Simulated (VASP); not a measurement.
# WS (I4/mmm) in VASP: notebook

The runs below take WS through vibrations by perturbation theory, elastic constants, with PBE, PBEsol.

Everything below comes from runs of VASP 6.6.1. Logs are shortened: lines on timing, memory, paths and dates and some standing lists are left out, and cuts for length are marked.

## 1. The cell of the first run

The structure is tetragonal, space group I4/mmm (No. 139). The conventional cell has a = 4.313 Å, b = 4.313 Å, c = 4.949 Å, α = 90.00°, β = 90.00°, γ = 90.00°. W (site symmetry 4/mmm) has 6 S at 2.47 to 3.05 Å within 3.3 Å. S (site symmetry 4/mmm) has 6 W at 2.47 to 3.05 Å within 3.3 Å.

## 2. Vibrations by perturbation theory, PBE

The input, INCAR:

```
ALGO = Normal ; EDIFF = 1E-8
ENCUT = 520 ; GGA = PE
IBRION = 8 ; ISIF = 2
ISMEAR = -1 ; LASPH = T
LCHARG = F ; LREAL = F
LWAVE = F ; NELM = 100
NSW = 1 ; PREC = Accurate
SIGMA = 0.05
```

The input, KPOINTS:

```
k-points
0
Gamma
  9 9 9
```

The input, POSCAR:

```
WS
1.0
   -2.1564652700      2.1564652700      2.4747265300
    2.1564652700     -2.1564652700      2.4747265300
    2.1564652700      2.1564652700     -2.4747265300
W S
1 1
Direct
    0.5000000000      0.5000000000      0.0000000000
    0.0000000000      0.0000000000      0.0000000000
```

Potentials or basis: VASP PAW PBE potentials, release 64 (W_sv, S).

The run is started by

```
> cat potpaw_PBE.64/W_sv/POTCAR potpaw_PBE.64/S/POTCAR > POTCAR
> mpirun -np 1 vasp_std > vasp.out
```

OUTCAR:

```text
EDIFF = 1E-8
   ENCUT = 520
   GGA = PE
   IBRION = 8
   ISIF = 2
   ISMEAR = -1
   LASPH = T
   LREAL = F
   NELM = 100
   NSW = 1
   PREC = Accurate

 ion  position               nearest neighbor table
   1  0.500  0.500  0.000-   2 2.47   2 2.47   2 3.05   2 3.05   2 3.05   2 3.05
   2  0.000  0.000  0.000-   1 2.47   1 2.47   1 3.05   1 3.05   1 3.05   1 3.05

  LATTYP: Found a body centered tetragonal cell.
 ALAT       =     4.3129305400
 C/A-ratio  =     1.1475846908

  Lattice vectors:

 A1 = (  -2.1564652700,   2.1564652700,   2.4747265300)
 A2 = (   2.1564652700,  -2.1564652700,   2.4747265300)
 A3 = (   2.1564652700,   2.1564652700,  -2.4747265300)

Analysis of symmetry for initial positions (statically):
=====================================================================
 Subroutine PRICEL returns:
 Original cell was already a primitive cell.

 Routine SETGRP: Setting up the symmetry group for a
 body centered tetragonal supercell.

 Subroutine GETGRP returns: Found 16 space group operations
 (whereof 16 operations were pure point group operations)
 out of a pool of 16 trial point group operations.

The static configuration has the point symmetry D_4h.

Analysis of symmetry for dynamics (positions and initial velocities):
=====================================================================
 Subroutine PRICEL returns:
 Original cell was already a primitive cell.

 Routine SETGRP: Setting up the symmetry group for a
 body centered tetragonal supercell.

 Subroutine GETGRP returns: Found 16 space group operations
 (whereof 16 operations were pure point group operations)
 out of a pool of 16 trial point group operations.

The dynamic configuration has the point symmetry D_4h.

 Subroutine INISYM returns: Found 16 space group operations
 (whereof 16 operations are pure point group operations),
 and found     1 'primitive' translations

----------------------------------------------------------------------------------------
[... 569 lines left out ...]

 VOLUME and BASIS-vectors are now :
 -----------------------------------------------------------------------------
  energy-cutoff  :      520.00
  volume of cell :       46.03
      direct lattice vectors                 reciprocal lattice vectors
    -2.156465270  2.156465270  2.474726530     0.000000000  0.231860910  0.202042526
     2.156465270 -2.156465270  2.474726530     0.231860910  0.000000000  0.202042526
     2.156465270  2.156465270 -2.474726530     0.231860910  0.231860910  0.000000000

 POSITION                                       TOTAL-FORCE (eV/Angst)
 -----------------------------------------------------------------------------------
      0.00000      0.00000      2.47473         0.000000     -0.000000     -0.000000
      0.00000      0.00000      0.00000        -0.000000      0.000000      0.000000
 -----------------------------------------------------------------------------------
    total drift:                                0.000000     -0.000000      0.000000

  FREE ENERGIE OF THE ION-ELECTRON SYSTEM (eV)
  ---------------------------------------------------
  free  energy   TOTEN  =       -13.6810523876 eV

  energy  without entropy=      -13.6470704977  energy(sigma->0) =      -13.66406144

[... ionic steps 2 to 3 ...]

--------------------------------------- Ionic step        4  -------------------------------------------

------------------------ aborting loop because EDIFF is reached ----------------------------------------
[... 11 lines left out ...]
[... ionic steps 8 to 8 ...]

--------------------------------------- Ionic step        9  -------------------------------------------

 Free energy of the ion-electron system (eV)
  ---------------------------------------------------
  ---------------------------------------------------
  free energy    TOTEN  =        -0.11067472 eV

  energy without entropy =       -0.11067471

------------------------ aborting loop because EDIFF is reached ----------------------------------------

 INTERNAL STRAIN TENSOR  FOR ION    2  DIRECTION 3   (eV/Angst):
 -----------------------------------------------------------------------------
     0.00242  0.00000  0.00000
     0.00000  0.00242 -0.00000
     0.00000 -0.00000  0.00322

 INTERNAL STRAIN TENSOR FOR ION    2 for displacements in x,y,z  (eV/Angst):
          X           Y           Z          XY          YZ          ZX
  --------------------------------------------------------------------------------
  x     0.00000     0.00000     0.00000     0.00000     0.00000     0.00000
  y     0.00000     0.00000     0.00000     0.00000     0.00000     0.00000
  z     0.00000     0.00000     0.00000     0.00000     0.00000     0.00000

 SECOND DERIVATIVES (NOT SYMMETRIZED)
 ------------------------------------
               1X          1Y          1Z          2X          2Y          2Z
  1X     5.136987    0.000000    0.000000   -5.136987    0.000000    0.000000
  1Y     0.000000    5.136987    0.000000    0.000000   -5.136987    0.000000
  1Z     0.000000   -0.000000   -1.533101    0.000000    0.000000    1.533101
  2X    -5.137663    0.000000    0.000000    5.137663    0.000000    0.000000
  2Y     0.000000   -5.137663    0.000000    0.000000    5.137663    0.000000
  2Z     0.000000   -0.000000    1.540453    0.000000    0.000000   -1.540453

 Eigenvectors and eigenvalues of the dynamical matrix
 ----------------------------------------------------

   1 f  =    3.712012 THz    23.323260 2PiTHz  123.819397 cm-1    15.351642 meV
             X         Y         Z           dx          dy          dz
      0.000000  0.000000  2.474727     0.000000    0.000000   -0.384588
      0.000000  0.000000  0.000000     0.000000    0.000000    0.923088
[... 21 lines left out ...]
   6 f/i=    6.781371 THz    42.608610 2PiTHz  226.202184 cm-1    28.045484 meV
             X         Y         Z           dx          dy          dz
      0.000000  0.000000  2.474727     0.000000   -0.385350    0.000000
      0.000000  0.000000  0.000000     0.000000    0.922770    0.000000

--------------------------------------------------------------------------------------------------------

 ELASTIC MODULI CONTR FROM IONIC RELAXATION (kBar)
 Direction    XX          YY          ZZ          XY          YZ          ZX
 --------------------------------------------------------------------------------
 XX           0.0000      0.0000      0.0000      0.0000      0.0000      0.0000
 YY           0.0000      0.0000      0.0000      0.0000      0.0000      0.0000
 ZZ           0.0000      0.0000      0.0000      0.0000      0.0000      0.0000
 XY           0.0000      0.0000      0.0000      0.0000      0.0000      0.0000
 YZ           0.0000      0.0000      0.0000      0.0000      0.0000      0.0000
 ZX           0.0000      0.0000      0.0000      0.0000      0.0000      0.0000
 --------------------------------------------------------------------------------
```

OSZICAR:

```text
N       E                     dE             d eps       ncg     rms          rms(c)
DAV:   1     0.138295000415E+03    0.13830E+03   -0.11972E+04  2188   0.139E+03
DAV:   2    -0.939085206526E+01   -0.14769E+03   -0.14544E+03  2496   0.348E+02
[... 86 lines left out ...]
RMM:   9    -0.110674263176E+00    0.12911E-05    0.76663E-07  3979   0.631E-04    0.755E-05
RMM:  10    -0.110674509452E+00   -0.24628E-06   -0.24741E-07  3882   0.217E-04    0.501E-05
RMM:  11    -0.110674837970E+00   -0.32852E-06    0.18906E-08  3728   0.934E-05    0.285E-05
RMM:  12    -0.110674770450E+00    0.67519E-07    0.21431E-07  3976   0.276E-05    0.771E-06
RMM:  13    -0.110674717601E+00    0.52849E-07    0.30678E-10  3695   0.149E-05    0.145E-06
RMM:  14    -0.110674719738E+00   -0.21370E-08   -0.28667E-08  3666   0.448E-06    0.253E-07
 Linear response finished
```

stdout:

```text
POSCAR found type information on POSCAR W S
 POSCAR found :  2 types and       2 ions
 scaLAPACK will be used
 LDA part: xc-table for (Slater+PW92), standard interpolation
 POSCAR, INCAR and KPOINTS ok, starting setup
 FFT: planning ... GRIDC
 FFT: planning ... GRID_SOFT
 FFT: planning ... GRID
 WAVECAR not read
 entering main loop
 Linear response reoptimize wavefunctions to high precision
 Linear response DOF=           4
 Linear response progress:
 first order change of Fermi-energy   0.19012E-02
 force on displaced ion       1 direction 1 :   5.137   0.000   0.000
 Linear response progress:
 first order change of Fermi-energy  -0.71626E-03
 force on displaced ion       1 direction 3 :   0.000   0.000  -1.533
 Linear response progress:
 first order change of Fermi-energy  -0.11864E-02
 force on displaced ion       2 direction 1 :   5.138   0.000  -0.000
 Linear response progress:
 first order change of Fermi-energy   0.99790E-04
 force on displaced ion       2 direction 3 :  -0.000  -0.000  -1.540
 Linear response finished
```

Run time: 4.7 min. Hardware: 1 thread of AMD EPYC 9R45 (Zen 5), shared host; peak memory 0.38 GiB.

Results:

```
Highest phonon frequency at Γ, LO-TO splitting left out : 124 cm⁻¹
Most unstable mode                                      : 226i cm⁻¹
```

Phonon frequencies in cm⁻¹ (negative: imaginary):
| q point | frequencies |
| --- | --- |
| (0.000, 0.000, 0.000) | -226 -226 0 0 0 124 |

Caveat: the cell stands under pressure or tension, which shifts response properties; some modes are imaginary; spin-orbit coupling is left out, which moves the levels of the heavy elements.

## 3. Vibrations by perturbation theory, PBEsol

The input, INCAR:

```
SYSTEM = WS
PREC = Accurate
ENCUT = 520
EDIFF = 1E-8
ISMEAR = -1
SIGMA = 0.05
LREAL = .FALSE.
LASPH = .TRUE.
NELM = 100
ALGO = Normal
ISIF = 2
LWAVE = .FALSE.
LCHARG = .FALSE.
GGA = PS
IBRION = 8
NSW = 1
```

The input, KPOINTS:

```
regular mesh
0
G
  9 9 9
  0 0 0
```

POSCAR is that of step 2.

Potentials or basis: VASP PAW PBE potentials, release 64 (W_sv, S).

The run is started by

```
> cat potpaw_PBE.64/W_sv/POTCAR potpaw_PBE.64/S/POTCAR > POTCAR
> mpirun -np 1 vasp_std > vasp.out
```

OUTCAR:

```text
SYSTEM = WS
   PREC = Accurate
   ENCUT = 520
   EDIFF = 1E-8
   ISMEAR = -1
   LREAL = .FALSE.
   LASPH = .TRUE.
   NELM = 100
   ISIF = 2
   GGA = PS
   IBRION = 8
   NSW = 1

 ion  position               nearest neighbor table
   1  0.500  0.500  0.000-   2 2.47   2 2.47   2 3.05   2 3.05   2 3.05   2 3.05
   2  0.000  0.000  0.000-   1 2.47   1 2.47   1 3.05   1 3.05   1 3.05   1 3.05

  LATTYP: Found a body centered tetragonal cell.
 ALAT       =     4.3129305400
 C/A-ratio  =     1.1475846908

  Lattice vectors:

 A1 = (  -2.1564652700,   2.1564652700,   2.4747265300)
 A2 = (   2.1564652700,  -2.1564652700,   2.4747265300)
 A3 = (   2.1564652700,   2.1564652700,  -2.4747265300)

Analysis of symmetry for initial positions (statically):
=====================================================================
 Subroutine PRICEL returns:
 Original cell was already a primitive cell.

 Routine SETGRP: Setting up the symmetry group for a
 body centered tetragonal supercell.

 Subroutine GETGRP returns: Found 16 space group operations
 (whereof 16 operations were pure point group operations)
 out of a pool of 16 trial point group operations.

The static configuration has the point symmetry D_4h.

Analysis of symmetry for dynamics (positions and initial velocities):
=====================================================================
 Subroutine PRICEL returns:
 Original cell was already a primitive cell.

 Routine SETGRP: Setting up the symmetry group for a
 body centered tetragonal supercell.

 Subroutine GETGRP returns: Found 16 space group operations
 (whereof 16 operations were pure point group operations)
 out of a pool of 16 trial point group operations.
[... 592 lines left out ...]
    total drift:                                0.000000     -0.000000      0.000000

  FREE ENERGIE OF THE ION-ELECTRON SYSTEM (eV)
  ---------------------------------------------------
  free  energy   TOTEN  =       -14.6042837421 eV

  energy  without entropy=      -14.5707470409  energy(sigma->0) =      -14.58751539

[... ionic steps 2 to 3 ...]

--------------------------------------- Ionic step        4  -------------------------------------------

------------------------ aborting loop because EDIFF is reached ----------------------------------------
[... 11 lines left out ...]
[... ionic steps 8 to 8 ...]

--------------------------------------- Ionic step        9  -------------------------------------------

 Free energy of the ion-electron system (eV)
  ---------------------------------------------------
  ---------------------------------------------------
  free energy    TOTEN  =        -0.10981869 eV

  energy without entropy =       -0.10981868

------------------------ aborting loop because EDIFF is reached ----------------------------------------

 INTERNAL STRAIN TENSOR  FOR ION    2  DIRECTION 3   (eV/Angst):
 -----------------------------------------------------------------------------
     0.00340  0.00000  0.00000
     0.00000  0.00340  0.00000
     0.00000 -0.00000  0.00009

 INTERNAL STRAIN TENSOR FOR ION    2 for displacements in x,y,z  (eV/Angst):
          X           Y           Z          XY          YZ          ZX
  --------------------------------------------------------------------------------
  x     0.00000     0.00000     0.00000     0.00000     0.00000     0.00000
  y     0.00000     0.00000     0.00000     0.00000     0.00000     0.00000
  z     0.00000     0.00000     0.00000     0.00000     0.00000     0.00000

 SECOND DERIVATIVES (NOT SYMMETRIZED)
 ------------------------------------
               1X          1Y          1Z          2X          2Y          2Z
  1X     5.121299    0.000000    0.000000   -5.121299    0.000000    0.000000
  1Y     0.000000    5.121299    0.000000    0.000000   -5.121299    0.000000
  1Z     0.000000    0.000000   -1.116979    0.000000    0.000000    1.116979
  2X    -5.122046    0.000000    0.000000    5.122046    0.000000    0.000000
  2Y     0.000000   -5.122046    0.000000    0.000000    5.122046    0.000000
  2Z     0.000000    0.000000    1.126821    0.000000   -0.000000   -1.126821

 Eigenvectors and eigenvalues of the dynamical matrix
 ----------------------------------------------------

   1 f  =    3.173840 THz    19.941825 2PiTHz  105.867906 cm-1    13.125942 meV
             X         Y         Z           dx          dy          dz
      0.000000  0.000000  2.474727     0.000000    0.000000   -0.383936
      0.000000  0.000000  0.000000    -0.000000    0.000000    0.923360
[... 21 lines left out ...]
   6 f/i=    6.771049 THz    42.543756 2PiTHz  225.857883 cm-1    28.002796 meV
             X         Y         Z           dx          dy          dz
      0.000000  0.000000  2.474727    -0.000000    0.385348   -0.000000
      0.000000  0.000000  0.000000     0.000000   -0.922771   -0.000000

--------------------------------------------------------------------------------------------------------

 ELASTIC MODULI CONTR FROM IONIC RELAXATION (kBar)
 Direction    XX          YY          ZZ          XY          YZ          ZX
 --------------------------------------------------------------------------------
 XX           0.0000      0.0000      0.0000      0.0000      0.0000      0.0000
 YY           0.0000      0.0000      0.0000      0.0000      0.0000      0.0000
 ZZ           0.0000      0.0000      0.0000      0.0000      0.0000      0.0000
 XY           0.0000      0.0000      0.0000      0.0000      0.0000      0.0000
 YZ           0.0000      0.0000      0.0000      0.0000      0.0000      0.0000
 ZX           0.0000      0.0000      0.0000      0.0000      0.0000      0.0000
 --------------------------------------------------------------------------------
```

stdout:

```text
POSCAR found type information on POSCAR W S
 POSCAR found :  2 types and       2 ions
 scaLAPACK will be used
 -----------------------------------------------------------------------------
|                                                                             |
|                                                                             |
|     You enforced a specific xc type in the INCAR file but a different       |
|     I HOPE YOU KNOW WHAT YOU ARE DOING!                                     |
|                                                                             |
 -----------------------------------------------------------------------------

 LDA part: xc-table for (Slater+PW92), standard interpolation
 POSCAR, INCAR and KPOINTS ok, starting setup
 FFT: planning ... GRIDC
 FFT: planning ... GRID_SOFT
 FFT: planning ... GRID
 WAVECAR not read
 entering main loop
 Linear response reoptimize wavefunctions to high precision
 Linear response DOF=           4
 Linear response progress:
 first order change of Fermi-energy   0.19138E-02
 force on displaced ion       1 direction 1 :   5.121  -0.000  -0.000
 Linear response progress:
 first order change of Fermi-energy  -0.78184E-03
 force on displaced ion       1 direction 3 :   0.000   0.000  -1.117
 Linear response progress:
 first order change of Fermi-energy  -0.11932E-02
 force on displaced ion       2 direction 1 :   5.122  -0.000   0.000
 Linear response progress:
 first order change of Fermi-energy   0.17548E-03
 force on displaced ion       2 direction 3 :  -0.000  -0.000  -1.127
 Linear response finished
```

It took 4.2 min on 1 thread of AMD EPYC 9R45 (Zen 5), shared host; peak memory 0.37 GiB.

Results:

```yaml
Highest_phonon_frequency_at_Γ_LO-TO_splitting_left_out: 106 cm⁻¹
Most_unstable_mode: 226i cm⁻¹
```

Phonon frequencies in cm⁻¹ (negative: imaginary):
```
              q point          frequencies
(0.000, 0.000, 0.000)  -226 -226 0 0 0 106
```

Caveat: the cell stands under pressure or tension, which shifts response properties; some modes are imaginary; the PAW data sets were made with another functional, which shifts forces and pressure a little; spin-orbit coupling is left out, which moves the levels of the heavy elements.

## 4. Elastic constants, PBE

The input, INCAR:

```
SYSTEM = WS
PREC     = Accurate       ! precision mode
ENCUT    = 600            ! plane-wave cutoff, eV
EDIFF    = 1E-8           ! SCF threshold, eV
ISMEAR   = -1             ! smearing method
SIGMA    = 0.05           ! smearing width, eV
LREAL    = .FALSE.        ! projectors in reciprocal space
LASPH    = .TRUE.         ! aspherical terms in the spheres
NELM     = 80             ! most SCF steps
ALGO     = Normal         ! electronic algorithm
ISIF     = 3              ! what is computed and relaxed
LWAVE    = .FALSE.        ! write WAVECAR
LCHARG   = .FALSE.        ! write CHGCAR
GGA      = PE             ! functional
IBRION   = 6              ! ionic algorithm
NFREE    = 2            
POTIM    = 0.015          ! step
NSW      = 1              ! ionic steps
```

The input, KPOINTS:

```
regular mesh
0
G
  7 7 7
  0 0 0
```

POSCAR is that of step 3.

The run is started by

```
> cat potpaw_PBE.64/W_sv/POTCAR potpaw_PBE.64/S/POTCAR > POTCAR
> mpirun -np 1 vasp_std > vasp.out
```

It took 6 min on 1 thread of AMD EPYC 9R45 (Zen 5), shared host; peak memory 0.27 GiB.

The run converged. Its results:

```
Voigt bulk modulus                                      : 23 GPa
Highest phonon frequency at Γ, LO-TO splitting left out : 169 cm⁻¹
Most unstable mode                                      : 183i cm⁻¹
```

Phonon frequencies in cm⁻¹ (negative: imaginary):
```csv
q point,frequencies
"(0.000, 0.000, 0.000)",-183 -183 0 0 0 169
```

Elastic tensor in Voigt notation (GPa, in the Cartesian axes of the cell as first typed):
```
-55   7  25   0   0   0
  7 -55  25   0   0   0
 25  25 202   0   0   0
  0   0   0 -12   0   0
  0   0   0   0 -12   0
  0   0   0   0   0 -24
```

Clamped-ion elastic tensor (GPa):
```
-55   7  25   0   0   0
  7 -55  25   0   0   0
 25  25 202   0   0   0
  0   0   0 -12   0   0
  0   0   0   0 -12   0
  0   0   0   0   0 -24
```

Pressure term: the pressures along x, y and z are −21.2, −21.2 and −28.3 GPa, from OUTCAR's first "in kB" line. With IBRION = 6, VASP's tables follow a convention in which the nine constants of the upper-left block (C11, C12, …, C33) lack the cell's pressure, while stability, moduli and sound speeds follow from the slopes of stress against strain, which include it. So each of those nine had the mean of the pressures along its two axes added, and the others, such as C44, are unchanged. For a stress that isn't hydrostatic this is approximate, and the constants may still be off by about 7.2 GPa. That makes C11 −55 GPa in place of −34, and the Voigt bulk modulus 23 GPa in place of 46.

Caveat: the cell is under stress, which shifts elastic constants; some modes are imaginary; the elastic tensor has a negative eigenvalue, so either the cell is unstable as it stands or the mesh is too thin; spin-orbit coupling is left out, which moves the levels of the heavy elements.
